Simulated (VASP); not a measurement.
All values below come from PBE GGA, VASP's PBE PAW potentials (set 64) (plane waves; VASP).

Input for VASP

### KPOINTS
```
kpoints
0
G
5 5 1
```

### INCAR
```
SYSTEM = GaSe
PREC = Accurate; ENCUT = 300; LREAL = .False.
LASPH = .True.
EDIFF = 1E-6; NELM = 100; ALGO = Normal
LMAXMIX = 4
ISMEAR = 0; SIGMA = 0.01
GGA = PE
ISIF = 2
LWAVE = .False.; LCHARG = .False.
```

**POSCAR**
```
GaSe
1.0
  3.8265180000   0.0000000000   0.0000000000
 -1.9132590000   3.3138610000   0.0000000000
  0.0000000000   0.0000000000  16.7619260000
Ga Se
4 4
Cartesian
 -0.0000019133   2.2092417713   2.9524456456
  1.9132609133   1.1046192287  13.8094803544
  1.9132609133   1.1046192287  11.3334086456
 -0.0000019133   2.2092417713   5.4285173544
 -0.0000019133   2.2092417713  10.1599062064
  1.9132609133   1.1046192287   6.6020197936
  1.9132609133   1.1046192287   1.7789432064
 -0.0000019133   2.2092417713  14.9829827936
```

POTCAR, in this order: Ga_d Se (PBE.64 set). Program: vasp_std.

What does the run give for the energy per atom (σ→0)?

The energy per atom (σ→0) is -3.783 eV/atom.

**OSZICAR**
```
...
DAV:   8    -0.302634072458E+02   -0.26904E-02   -0.89571E-02   511   0.286E+00    0.399E-01
DAV:   9    -0.302655764832E+02   -0.21692E-02   -0.14301E-02   517   0.100E+00    0.160E-01
DAV:  10    -0.302655933964E+02   -0.16913E-04   -0.19797E-03   631   0.290E-01    0.749E-02
DAV:  11    -0.302658369462E+02   -0.24355E-03   -0.61128E-04   512   0.960E-02    0.194E-02
DAV:  12    -0.302658649164E+02   -0.27970E-04   -0.72217E-05   519   0.565E-02    0.231E-02
DAV:  13    -0.302658777146E+02   -0.12798E-04   -0.26502E-05   498   0.246E-02    0.820E-03
DAV:  14    -0.302658768836E+02    0.83101E-06   -0.68071E-06   479   0.187E-02
   1 F= -.30265877E+02 E0= -.30265877E+02  d E =-.244164E-13
```

The structure comes from a computed database's GaSe entry (P6_3/mmc). The cell was not relaxed at this level.
